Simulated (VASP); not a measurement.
# LaIrS3 (Pm-3m) in VASP: further runs

One crystal, LaIrS3, is run at these levels: LDA; tasks: single point, relaxation of cell and atoms.

Everything below comes from runs of VASP 6.6.1. Logs are shortened: lines on timing, memory, paths and dates and some standing lists are left out, and cuts for length are marked.

## Step 1: The cell of the first run

It takes space group Pm-3m (No. 221, cubic). Conventional cell: a = 4.607 Å, b = 4.607 Å, c = 4.607 Å, α = 90.00°, β = 90.00°, γ = 90.00°. La (site symmetry m-3m) has 12 S at 3.26 Å as nearest neighbours. Ir (site symmetry m-3m) has 6 S at 2.30 Å as nearest neighbours. S (site symmetry 4/mmm) is surrounded by 2 Ir at 2.30 Å.

The cell was built by a generator and needn't be a form met in nature.

## Step 2: Single point, LDA (cell and atoms relaxed tightly for phonons)

INCAR

```
PREC = Accurate
ENCUT = 520
EDIFF = 1E-6
ISMEAR = 1
SIGMA = 0.15
LREAL = F
LASPH = T
NELM = 100
ALGO = Normal
ISIF = 2
LWAVE = F
LCHARG = F
GGA = CA
NBANDS = 27
```

KPOINTS

```
regular mesh
0
Gamma
  6 6 6
```

POSCAR

```
LaIrS3
1.0
    4.6069774727      0.0000000000      0.0000000000
    0.0000000000      4.6069774727      0.0000000000
    0.0000000000      0.0000000000      4.6069774727
La Ir S
1 1 3
Direct
    0.0000000000      0.0000000000      0.0000000000
    0.5000000000      0.5000000000      0.5000000000
    0.5000000000      0.5000000000      0.0000000000
    0.0000000000      0.5000000000      0.5000000000
    0.5000000000      0.0000000000      0.5000000000
```

Potentials or basis: VASP PAW LDA potentials, release 64 (La, Ir, S).

On the command line:

```
$ cat potpaw_LDA.64/La/POTCAR potpaw_LDA.64/Ir/POTCAR potpaw_LDA.64/S/POTCAR > POTCAR
$ mpirun -np 1 vasp_std > vasp.out
```

OUTCAR:

```text
PREC = Accurate
   ENCUT = 520
   EDIFF = 1E-6
   ISMEAR = 1
   LREAL = F
   LASPH = T
   NELM = 100
   ISIF = 2
   GGA = CA

 ion  position               nearest neighbor table
   1  0.000  0.000  0.000-
   2  0.500  0.500  0.500-   3 2.30   4 2.30   5 2.30   3 2.30   5 2.30   4 2.30
   3  0.500  0.500  0.000-   2 2.30   2 2.30
   4  0.000  0.500  0.500-   2 2.30   2 2.30
   5  0.500  0.000  0.500-   2 2.30   2 2.30

  LATTYP: Found a simple cubic cell.
 ALAT       =     4.6069774727

  Lattice vectors:

 A1 = (   4.6069774727,   0.0000000000,   0.0000000000)
 A2 = (   0.0000000000,   4.6069774727,   0.0000000000)
 A3 = (   0.0000000000,   0.0000000000,   4.6069774727)

Analysis of symmetry for initial positions (statically):
=====================================================================
 Subroutine PRICEL returns:
 Original cell was already a primitive cell.

 Routine SETGRP: Setting up the symmetry group for a
 simple cubic supercell.

 Subroutine GETGRP returns: Found 48 space group operations
 (whereof 48 operations were pure point group operations)
 out of a pool of 48 trial point group operations.

The static configuration has the point symmetry O_h .

Analysis of symmetry for dynamics (positions and initial velocities):
=====================================================================
 Subroutine PRICEL returns:
 Original cell was already a primitive cell.

 Routine SETGRP: Setting up the symmetry group for a
 simple cubic supercell.

 Subroutine GETGRP returns: Found 48 space group operations
 (whereof 48 operations were pure point group operations)
 out of a pool of 48 trial point group operations.

The dynamic configuration has the point symmetry O_h .

 Subroutine INISYM returns: Found 48 space group operations
 (whereof 48 operations are pure point group operations),
 and found     1 'primitive' translations

----------------------------------------------------------------------------------------

                                     Primitive cell

  volume of cell :      97.7796

  direct lattice vectors                    reciprocal lattice vectors
     4.606977473  0.000000000  0.000000000     0.217062056  0.000000000  0.000000000
     0.000000000  4.606977473  0.000000000     0.000000000  0.217062056  0.000000000
     0.000000000  0.000000000  4.606977473     0.000000000  0.000000000  0.217062056

  length of vectors
     4.606977473  4.606977473  4.606977473     0.217062056  0.217062056  0.217062056

  position of ions in fractional coordinates (direct lattice)
     0.000000000  0.000000000  0.000000000
     0.500000000  0.500000000  0.500000000
     0.500000000  0.500000000  0.000000000
     0.000000000  0.500000000  0.500000000
     0.500000000  0.000000000  0.500000000

  ion indices of the primitive-cell ions
   primitive index   ion index
                 1           1
                 2           2
                 3           3
                 4           4
                 5           5

----------------------------------------------------------------------------------------

 KPOINTS: regular mesh

Automatic generation of k-mesh.
 Grid dimensions read from file:
 generate k-points for:    6    6    6

 Generating k-lattice:

  Cartesian coordinates                     Fractional coordinates (reciprocal lattice)
     0.036177009  0.000000000  0.000000000     0.166666667  0.000000000  0.000000000
     0.000000000  0.036177009  0.000000000     0.000000000  0.166666667  0.000000000
     0.000000000  0.000000000  0.036177009     0.000000000  0.000000000  0.166666667

  Length of vectors
     0.036177009  0.036177009  0.036177009

  Shift w.r.t. Gamma in fractional coordinates (k-lattice)
     0.000000000  0.000000000  0.000000000

 Subroutine IBZKPT returns following result:
 ===========================================

 Found     20 irreducible k-points:

 Following reciprocal coordinates:
            Coordinates               Weight
  0.000000  0.000000  0.000000      1.000000
  0.166667  0.000000  0.000000      6.000000
  0.333333  0.000000  0.000000      6.000000
  0.500000  0.000000  0.000000      3.000000
  0.166667  0.166667  0.000000     12.000000
  0.333333  0.166667  0.000000     24.000000
[... 12 lines left out ...]
  0.500000  0.500000  0.333333      6.000000
  0.500000  0.500000  0.500000      1.000000
   k-points           NKPTS =     20   k-points in BZ     NKDIM =     20   number of bands    NBANDS=     27
   number of dos      NEDOS =    301   number of ions     NIONS =      5
   total plane-waves  NPLWV =  46656
   dimension x,y,z NGX =    36 NGY =   36 NGZ =   36
   dimension x,y,z NGXF=    72 NGYF=   72 NGZF=   72
   ions per type =               1   1   3
   NGX,Y,Z   is equivalent  to a cutoff of  12.99, 12.99, 12.99 a.u.
   NGXF,Y,Z  is equivalent  to a cutoff of  25.98, 25.98, 25.98 a.u.
 SYSTEM =  unknown system
   PREC   = accura    normal or accurate (medium, high low for compatibility)
   ISTART =      0    job   : 0-new  1-cont  2-samecut
   ICHARG =      2    charge: 1-file 2-atom 10-const
   ISPIN  =      1    spin polarized calculation?
   LNONCOLLINEAR =      F non collinear calculations
   LSORBIT =      F    spin-orbit coupling
   LASPH  =      T    aspherical Exc in radial PAW
   ENCUT  =  520.0 eV  38.22 Ry    6.18 a.u.   8.57  8.57  8.57*2*pi/ulx,y,z
   NELM   =    100;   NELMIN=  2; NELMDL= -5     # of ELM steps
   EDIFF  = 0.1E-05   stopping-criterion for ELM
   LREAL  =      F    real-space projection
   EDIFFG = 0.1E-04   stopping-criterion for IOM
   NSW    =      0    number of steps for IOM
   IBRION =     -1    ionic relax: 0-MD 1-quasi-New 2-CG
   NFREE  =      0    steps in history (QN), initial steepest desc. (CG)
   ISIF   =      2    stress and relaxation
   ISYM   =      2    0-nonsym 1-usesym 2-fastsym
   POTIM  = 0.5000    time-step for ionic-motion
   TEBEG  =    0.0;   TEEND  =   0.0 temperature during run
   PSTRESS=    0.0 pullay stress
   NELECT =      38.0000    total number of electrons
   NUPDOWN=      -1.0000    fix difference up-down
   EMIN   =  10.00;   EMAX   =-10.00  energy-range for DOS
   EFERMI =   0.00;   METHOD = LEGACY
   ISMEAR =     1;   SIGMA  =   0.15  broadening in eV -4-tet -1-fermi 0-gaus
   EFERMI_NEDOS =   21; number of points for ismear=-14 and -15
   IALGO  =     38    algorithm
   IMIX   =      4    mixing-type and parameters
     AMIX     =   0.40;   BMIX     =  1.00
     AMIX_MAG =   1.60;   BMIX_MAG =  1.00
  volume/ion in A,a.u.               =      19.56       131.97
  Fermi-wavevector in a.u.,A,eV,Ry     =   1.194685  2.257627 19.419206  1.427271
  Thomas-Fermi vector in A             =   2.330669
   LORBIT       =      0    0 simple, 1 ext, 2 COOP (PROOUT), +10 PAW based schemes
   GGA     = CA    functional components
   LHFCALC =     F    Hartree Fock is set to
   AEXX    =    0.0000 exact exchange contribution
   IVDW    =     0    specifies the selected vdW correction
   LEPSILON=     F    determine dielectric tensor
   LRPA    =     F    only Hartree local field effects (RPA)
 non-spin polarized calculation
 Methfessel and Paxton  Order N= 1 SIGMA  =   0.15
  energy-cutoff  :      520.00
  volume of cell :       97.78
 maximum number of plane-waves:      2666
 NGX is ok and might be reduce to    36
   NGX = 17   NGY = 17   NGZ = 17

 number of electron      37.9999993 magnetization

 Free energy of the ion-electron system (eV)
  ---------------------------------------------------
  ext. energy  EPLUGINS =         0.00000000
  ---------------------------------------------------
  free energy    TOTEN  =       -34.37333311 eV

  energy without entropy =      -34.37407524  energy(sigma->0) =      -34.37358049

 E-fermi :   7.6292     XC(G=0): -11.0571

 val. band max:        7.5929491918   @ k =   0.5000   0.5000   0.1667
 cond. band min:       7.6504816858   @ k =   0.5000   0.5000   0.3333
 fundamental gap:      0.0575324941
 Fermi energy:         7.6291686179

 k-point     1 :       0.0000    0.0000    0.0000
  band No.  band energies     occupation
      1     -24.9406      2.00000
      2      -8.6230      2.00000
      3      -8.6230      2.00000
      4      -8.6230      2.00000
      5      -6.9182      2.00000
      6      -4.9931      2.00000
[... 19 lines left out ...]
     26       9.6868     -0.00000
     27       9.6877     -0.00000

 k-point     2 :       0.1667    0.0000    0.0000
  band No.  band energies     occupation
      1     -24.9390      2.00000
      2      -8.7427      2.00000
      3      -8.6175      2.00000
      4      -8.6175      2.00000
      5      -6.6885      2.00000
      6      -4.9776      2.00000
[... 19 lines left out ...]
     26       9.6447     -0.00000
     27       9.7999     -0.00000

 k-point     3 :       0.3333    0.0000    0.0000
  band No.  band energies     occupation
      1     -24.9358      2.00000
      2      -8.9400      2.00000
      3      -8.6064      2.00000
      4      -8.6064      2.00000
      5      -6.1839      2.00000
      6      -4.9462      2.00000
[... 19 lines left out ...]
     26       9.6162     -0.00000
     27       9.8016     -0.00000

 k-point     4 :       0.5000    0.0000    0.0000
  band No.  band energies     occupation
      1     -24.9342      2.00000
      2      -9.0252      2.00000
      3      -8.6009      2.00000
      4      -8.6009      2.00000
      5      -5.8505      2.00000
      6      -5.0218      2.00000
[... 19 lines left out ...]
     26       9.6375     -0.00000
     27       9.8188     -0.00000
[... 396 lines left out ...]
      4      -8.7056      2.00000
      5      -5.2586      2.00000
      6      -4.9092      2.00000
[... 19 lines left out ...]
     26       9.8294     -0.00000
     27      10.8497      0.00000

 k-point    19 :       0.5000    0.5000    0.3333
  band No.  band energies     occupation
      1     -24.9243      2.00000
      2      -8.7668      2.00000
      3      -8.7668      2.00000
      4      -8.7004      2.00000
      5      -5.1605      2.00000
      6      -4.8319      2.00000
[... 19 lines left out ...]
     26       9.7602     -0.00000
     27      10.5744     -0.00000

 k-point    20 :       0.5000    0.5000    0.5000
  band No.  band energies     occupation
      1     -24.9229      2.00000
      2      -8.7402      2.00000
      3      -8.7402      2.00000
      4      -8.7402      2.00000
      5      -4.8939      2.00000
      6      -4.8939      2.00000
[... 19 lines left out ...]
     26       9.8831     -0.00000
     27      10.3921     -0.00000

------------------------ aborting loop because EDIFF is reached ----------------------------------------

  FORCE on cell =-STRESS in cart. coord.  units (eV):
  Direction    XX          YY          ZZ          XY          YZ          ZX
  --------------------------------------------------------------------------------------
  -------------------------------------------------------------------------------------
  Total        0.3562450      0.3562450      0.3562450      0.0000000      0.0000000      0.0000000
  in kB        5.8372884      5.8372884      5.8372884      0.0000000      0.0000000      0.0000000
  external PRESSURE =       5.8372884 kB  Pullay stress =       0.0000000 kB

 VOLUME and BASIS-vectors are now :
 -----------------------------------------------------------------------------
  energy-cutoff  :      520.00
  volume of cell :       97.78
      direct lattice vectors                 reciprocal lattice vectors
     4.606977473  0.000000000  0.000000000     0.217062056  0.000000000  0.000000000
     0.000000000  4.606977473  0.000000000     0.000000000  0.217062056  0.000000000
     0.000000000  0.000000000  4.606977473     0.000000000  0.000000000  0.217062056

 POSITION                                       TOTAL-FORCE (eV/Angst)
 -----------------------------------------------------------------------------------
      0.00000      0.00000      0.00000         0.000000      0.000000      0.000000
      2.30349      2.30349      2.30349         0.000000      0.000000      0.000000
      2.30349      2.30349      0.00000         0.000000      0.000000      0.000000
      0.00000      2.30349      2.30349         0.000000      0.000000      0.000000
      2.30349      0.00000      2.30349         0.000000      0.000000      0.000000
 -----------------------------------------------------------------------------------
    total drift:                                0.000000      0.000000      0.000000

  FREE ENERGIE OF THE ION-ELECTRON SYSTEM (eV)
  ---------------------------------------------------
  free  energy   TOTEN  =       -34.3733331114 eV

  energy  without entropy=      -34.3740752397  energy(sigma->0) =      -34.37358049
```

Run time: 30 s. Hardware: 1 thread of Intel Xeon Platinum 8488C (Sapphire Rapids), shared host; peak memory 0.21 GiB.

Results:

```yaml
Free_energy: -34.3733 eV
Pressure: 0.6 GPa
Band_gap_on_the_k_mesh: none (metal or under the smearing width)
```

Spin-orbit coupling is left out, which matters for the levels of Ir, La.

## Step 3: Relaxation of cell and atoms, LDA (cell and atoms relaxed tightly for phonons)

INCAR

```
PREC = Accurate ; ENCUT = 600
EDIFF = 1E-6 ; ISMEAR = 1
SIGMA = 0.15 ; LREAL = F
LASPH = T ; NELM = 100
ALGO = Normal ; ISIF = 3
LWAVE = F ; LCHARG = F
IBRION = 2 ; NSW = 80
EDIFFG = -0.001
```

KPOINTS

```
Automatic mesh
0
Gamma
  6 6 6
```

Changes to POSCAR since step 2:

```diff
@@ -2,5 +2,5 @@
 1.0
-    4.6069774727      0.0000000000      0.0000000000
-    0.0000000000      4.6069774727      0.0000000000
-    0.0000000000      0.0000000000      4.6069774727
+    4.6073468380      0.0000000000      0.0000000000
+    0.0000000000      4.6073468380      0.0000000000
+    0.0000000000      0.0000000000      4.6073468380
 La Ir S
```

Potentials or basis: VASP PAW LDA potentials, release 64 (La, Ir, S).

On the command line:

```
$ cat potpaw_LDA.64/La/POTCAR potpaw_LDA.64/Ir/POTCAR potpaw_LDA.64/S/POTCAR > POTCAR
$ mpirun -np 1 vasp_std > vasp.out
```

Run time: 95 s. Hardware: 1 thread of Intel Xeon Platinum 8488C (Sapphire Rapids), shared host; peak memory 0.25 GiB.

It converged, with:

```
Free energy                            : -34.3754 eV
Relaxed volume                         : 19.65 Å³/atom
Relaxed cell                           : a = 4.614 Å, b = 4.614 Å, c = 4.614 Å, α = 90.00°, β = 90.00°, γ = 90.00°
Space group after relaxing (to 0.05 Å) : Pm-3m (No. 221)
Energy gained by relaxing              : 0.2 meV/atom
Ionic steps                            : 4
Pressure after relaxing                : 0.0 GPa
Band gap on the k mesh                 : none (metal or under the smearing width)
```

The path:
```csv
step,energy change (eV),largest force (eV/Å),pressure (GPa),volume (Å³)
1,0.0000,0.0000,0.60,97.80
2,0.0004,0.0000,-0.71,98.84
3,-0.0009,0.0000,-0.01,98.27
4,-0.0009,0.0000,0.00,98.26
```

Final structure:
```
CELL_PARAMETERS angstrom
4.61447 0.00000 0.00000
0.00000 4.61447 0.00000
0.00000 0.00000 4.61447
ATOMIC_POSITIONS crystal
La 0.00000 0.00000 0.00000
Ir 0.50000 0.50000 0.50000
S 0.50000 0.50000 0.00000
S 0.00000 0.50000 0.50000
S 0.50000 0.00000 0.50000
```

Levels at points of the mesh, in eV from the Fermi level:
```tsv
k point	band 16	band 17	band 18	band 19	band 20	band 21	band 22	band 23
(0.00, 0.00, 0.00)	-1.94	-1.17	-1.17	-0.66	-0.66	-0.66	1.47	1.47
(0.50, 0.00, 0.00)	-1.40	-1.40	-0.96	0.24	0.24	0.94	1.82	1.93
(0.50, 0.50, 0.00)	-0.38	-0.38	-0.16	-0.09	-0.09	1.79	1.79	1.89
(0.50, 0.50, 0.50)	-0.26	0.23	0.23	0.23	1.91	1.91	1.91	1.97
```

The run has no spin-orbit coupling, so splittings on Ir, La are missing.
